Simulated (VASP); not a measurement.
Given:

```
CELL_PARAMETERS angstrom
      6.57819     0.00000     0.00000
      0.00000     4.65148     0.00000
      0.00000     0.00000    24.57741
ATOMIC_POSITIONS crystal
  Hg 0.94798 0.00000 0.61630
  Hg 0.52538 0.50000 0.55387
  Hg 0.02538 0.00000 0.44613
  Hg 0.44798 0.50000 0.38370
  Te 0.27371 0.00000 0.54359
  Te 0.75293 0.50000 0.65036
  Te 0.25293 0.00000 0.34964
  Te 0.77371 0.50000 0.45641
```

These are r2SCAN meta-GGA, VASP's PBE PAW potentials (set 64) (plane waves; VASP) values and carry that method's errors. Run with PREC = Normal, EDIFF = 1E-5, 400 eV cut-off, 3×5×1 Γ-centred mesh, Gaussian smearing of 0.050 eV, potentials Hg Te.

Problem. The ions are relaxed. What does this cell relax into?

Solution. 
```
CELL_PARAMETERS angstrom
      6.57819     0.00000     0.00000
      0.00000     4.65148     0.00000
      0.00000     0.00000    24.57741
ATOMIC_POSITIONS crystal
  Hg 0.95961 0.00000 0.61288
  Hg 0.49044 0.50000 0.57003
  Hg 0.99044 0.00000 0.42997
  Hg 0.45961 0.50000 0.38712
  Te 0.27546 0.00000 0.53813
  Te 0.77450 0.50000 0.65338
  Te 0.27450 0.00000 0.34662
  Te 0.77546 0.50000 0.46187
```

The cell is a thin slab with vacuum, built from HgTe (zinc blende): (110) face. It is only four layers thick, and the cell was held fixed. The Hg–Te bonds between the two middle layers lengthen markedly, so the slab starts to part into two double layers. This comes with so thin a slab and shouldn't be read as the relaxation of a thick crystal's (110) surface.
